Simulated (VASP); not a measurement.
Level of theory: PBE GGA, VASP's PBE PAW potentials (set 64) (plane waves; VASP).

Input for VASP

### INCAR
```
# general
SYSTEM  = Ag
PREC    = Accurate
ENCUT   = 400
LREAL   = .False.
LASPH   = .True.

# electronic loop
EDIFF   = 1E-6
NELM    = 100
ALGO    = Normal
LMAXMIX = 4

# smearing
ISMEAR  = 1
SIGMA   = 0.1

# functional
GGA     = PE

# ions
IBRION  = 2
NSW     = 60
ISIF    = 3
EDIFFG  = -0.01

# output
LWAVE   = .False.
LCHARG  = .False.
```

**POSCAR**
```
Ag
1
    0.0000000000     2.0690453407     2.0690453407
    2.0690453407     0.0000000000     2.0690453407
    2.0690453407     2.0690453407     0.0000000000
Ag
1
Direct
  0.0000000000   0.0000000000   0.0000000000
```

File KPOINTS:
```
Automatic mesh
0
Gamma
14 14 14
0 0 0
```

POTCAR, in this order: Ag (PBE.64 set). Program: vasp_std.

Output of the run:

File OUTCAR:
```
 ion  position               nearest neighbor table
   1  0.000  0.000  0.000-
  LATTYP: Found a face centered cubic cell.
 ALAT       =     4.1380906814
 Subroutine PRICEL returns:
 Original cell was already a primitive cell.
 Subroutine GETGRP returns: Found 48 space group operations
The static configuration has the point symmetry O_h .
The dynamic configuration has the point symmetry O_h .
 Subroutine INISYM returns: Found 48 space group operations
 Subroutine IBZKPT returns following result:
 Found    104 irreducible k-points:

 Following reciprocal coordinates:
            Coordinates               Weight
  0.000000  0.000000  0.000000      1.000000
  0.071429  0.000000  0.000000      8.000000
  0.142857  0.000000  0.000000      8.000000
  0.214286  0.000000  0.000000      8.000000
  0.285714  0.000000  0.000000      8.000000
  0.357143  0.000000  0.000000      8.000000
  0.428571  0.000000  0.000000      8.000000
  0.500000  0.000000  0.000000      4.000000
  0.071429  0.071429  0.000000      6.000000
  0.142857  0.071429  0.000000     24.000000
  0.214286  0.071429  0.000000     24.000000
  0.285714  0.071429  0.000000     24.000000
  0.357143  0.071429  0.000000     24.000000
  0.428571  0.071429  0.000000     24.000000
  0.500000  0.071429  0.000000     24.000000
 -0.428571  0.071429  0.000000     24.000000
 -0.357143  0.071429  0.000000     24.000000
 -0.285714  0.071429  0.000000     24.000000
 -0.214286  0.071429  0.000000     24.000000
 -0.142857  0.071429  0.000000     24.000000
 -0.071429  0.071429  0.000000     12.000000
  0.142857  0.142857  0.000000      6.000000
  0.214286  0.142857  0.000000     24.000000
  0.285714  0.142857  0.000000     24.000000
  0.357143  0.142857  0.000000     24.000000
...
```

File OSZICAR:
```
       N       E                     dE             d eps       ncg     rms          rms(c)
DAV:   1     0.358280215510E+02    0.35828E+02   -0.49317E+03  2008   0.874E+02
DAV:   2    -0.269493162382E+01   -0.38523E+02   -0.36577E+02  1924   0.182E+02
DAV:   3    -0.296099302831E+01   -0.26606E+00   -0.26601E+00  2182   0.186E+01
DAV:   4    -0.296154770452E+01   -0.55468E-03   -0.55466E-03  2109   0.806E-01
DAV:   5    -0.296155148208E+01   -0.37776E-05   -0.37780E-05  2198   0.612E-02    0.473E+00
DAV:   6    -0.272631030958E+01    0.23524E+00   -0.11401E+00  1912   0.115E+01    0.312E+00
DAV:   7    -0.271940120117E+01    0.69091E-02   -0.83360E-03  1986   0.982E-01    0.177E+00
DAV:   8    -0.271681233485E+01    0.25889E-02   -0.66575E-04  1941   0.258E-01    0.687E-02
DAV:   9    -0.271682049118E+01   -0.81563E-05   -0.64147E-06  2149   0.234E-02    0.143E-02
DAV:  10    -0.271682748090E+01   -0.69897E-05   -0.38382E-06  2028   0.243E-02    0.638E-03
DAV:  11    -0.271682712090E+01    0.36000E-06   -0.64916E-08   979   0.275E-03
   1 F= -.27168271E+01 E0= -.27165939E+01  d E =-.271683E+01
       N       E                     dE             d eps       ncg     rms          rms(c)
DAV:   1    -0.271849043663E+01   -0.16630E-02   -0.30185E-02  1896   0.212E+00    0.268E-01
DAV:   2    -0.271689314810E+01    0.15973E-02   -0.73688E-03  1893   0.924E-01    0.825E-02
DAV:   3    -0.271685747922E+01    0.35669E-04   -0.63516E-05  1941   0.778E-02    0.550E-02
DAV:   4    -0.271684327617E+01    0.14203E-04   -0.12777E-05  1985   0.311E-02    0.272E-03
DAV:   5    -0.271684331396E+01   -0.37796E-07   -0.18377E-07  1018   0.453E-03
   2 F= -.27168433E+01 E0= -.27166066E+01  d E =-.161931E-04
       N       E                     dE             d eps       ncg     rms          rms(c)
DAV:   1    -0.271701132149E+01   -0.16805E-03   -0.29617E-03  1897   0.664E-01    0.840E-02
DAV:   2    -0.271685104653E+01    0.16027E-03   -0.73551E-04  1893   0.291E-01    0.255E-02
DAV:   3    -0.271684927608E+01    0.17704E-05   -0.57828E-06  1834   0.234E-02    0.169E-02
DAV:   4    -0.271684980910E+01   -0.53301E-06   -0.12602E-06  1967   0.968E-03
   3 F= -.27168498E+01 E0= -.27166140E+01  d E =-.226882E-04
```

**OUTCAR**
```
------------------------ aborting loop because EDIFF is reached ----------------------------------------
  FORCE on cell =-STRESS in cart. coord.  units (eV):
  Direction    XX          YY          ZZ          XY          YZ          ZX
  --------------------------------------------------------------------------------------
  Total       -0.0025402     -0.0025402     -0.0025402     -0.0000000      0.0000000      0.0000000
  in kB       -0.2292349     -0.2292349     -0.2292349     -0.0000000      0.0000000      0.0000000
  external PRESSURE =      -0.2292349 kB  Pullay stress =       0.0000000 kB
  volume of cell :       17.75
      direct lattice vectors                 reciprocal lattice vectors
     0.000000000  2.070575924  2.070575924    -0.241478708  0.241478708  0.241478708
     2.070575924 -0.000000000  2.070575924     0.241478708 -0.241478708  0.241478708
     2.070575924  2.070575924  0.000000000     0.241478708  0.241478708 -0.241478708
 POSITION                                       TOTAL-FORCE (eV/Angst)
 -----------------------------------------------------------------------------------
      0.00000      0.00000      0.00000         0.000000      0.000000     -0.000000
 -----------------------------------------------------------------------------------
    total drift:                               -0.000000     -0.000000     -0.000000
  FREE ENERGIE OF THE ION-ELECTRON SYSTEM (eV)
  ---------------------------------------------------
  free  energy   TOTEN  =        -2.7168498091 eV

  energy  without entropy=       -2.7161423577  energy(sigma->0) =       -2.71661399

 reached required accuracy - stopping structural energy minimisation
```
(Selected blocks of OUTCAR.)

File CONTCAR:
```
Ag
   1.00000000000000
     0.0000000000000000    2.0705759241574619    2.0705759241574619
     2.0705759241574619   -0.0000000000000000    2.0705759241574619
     2.0705759241574619    2.0705759241574619    0.0000000000000000
  Ag
     1
Direct
     0.0000000000000000    0.0000000000000000    0.0000000000000000
```

**OUTCAR**
```
 val. band max:        7.6124753416   @ k =   0.4286   0.3571   0.0000

 cond. band min:       7.8493352115   @ k =   0.5000   0.0714   0.0000


 Fermi energy:         7.8351635807

 k-point     1 :       0.0000    0.0000    0.0000
  band No.  band energies     occupation
      1       0.4051      2.00000
      2       3.2167      2.00000
      3       3.2167      2.00000
      4       3.2167      2.00000
      5       4.1787      2.00000
      6       4.1787      2.00000
      7      23.8125      0.00000
      8      27.1507      0.00000
      9      27.1507      0.00000

 k-point     2 :       0.0714    0.0000    0.0000
  band No.  band energies     occupation
      1       0.5591      2.00000
      2       3.1838      2.00000
      3       3.2576      2.00000
      4       3.2576      2.00000
      5       4.1637      2.00000
      6       4.1637      2.00000
      7      23.8000      0.00000
      8      25.8937      0.00000
      9      27.1929      0.00000

 k-point     3 :       0.1429    0.0000    0.0000
  band No.  band energies     occupation
      1       0.9899      2.00000
      2       3.1272      2.00000
      3       3.3518      2.00000
      4       3.3518      2.00000
      5       4.1475      2.00000
      6       4.1475      2.00000
      7      22.6657      0.00000
      8      24.7029      0.00000
      9      27.2600      0.00000

 k-point     4 :       0.2143    0.0000    0.0000
  band No.  band energies     occupation
      1       1.5400      2.00000
      2       3.2306      2.00000
      3       3.4118      2.00000
      4       3.4118      2.00000
      5       4.2130      2.00000
      6       4.2130      2.00000
      7      20.0857      0.00000
      8      24.5197      0.00000
      9      27.1773      0.00000

 k-point     5 :       0.2857    0.0000    0.0000
  band No.  band energies     occupation
      1       1.8324      2.00000
      2       3.3761      2.00000
      3       3.3761      2.00000
...
```

This is silver in the fcc structure, a metal: the "val. band max" and "cond. band min" lines give levels on the k-mesh on either side of the Fermi energy, not the edges of a gap. This run relaxes it. Symmetry was kept, so distortions that lower it aren't found. The start is the result of an earlier pass.
